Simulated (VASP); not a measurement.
A 70-atom supercell of SiC (4h) holds Si vacancy with a neighbouring C vacancy in charge state +2. It is relaxed twice, once without spin polarisation (closed shell, 0 μB) and once spin-polarised with the total moment held at 2 μB. An open-shell state of 0 μB isn't tried. Computed with PBE GGA, VASP's PBE PAW potentials (set 64) (plane waves; VASP). Run with PREC = Normal, LREAL = Auto, ISYM = 0, NELECT = 278.0, EDIFF = 1E-5, 400 eV cut-off, 1×1×1 Γ-centred mesh, Gaussian smearing of 0.050 eV, potentials Si C.

The cell is charged, with a uniform compensating background. The supercell is sampled at Γ alone, which is coarse: total energies, pressure and levels can be off, energies of defects by several tenths of an eV.

**Question.** Which spin state lies lower, and by how much?

**Answer.** The state with 0 μB lies lower, by 0.22 eV.

The cell is a supercell with a defect, built from SiC (4h).
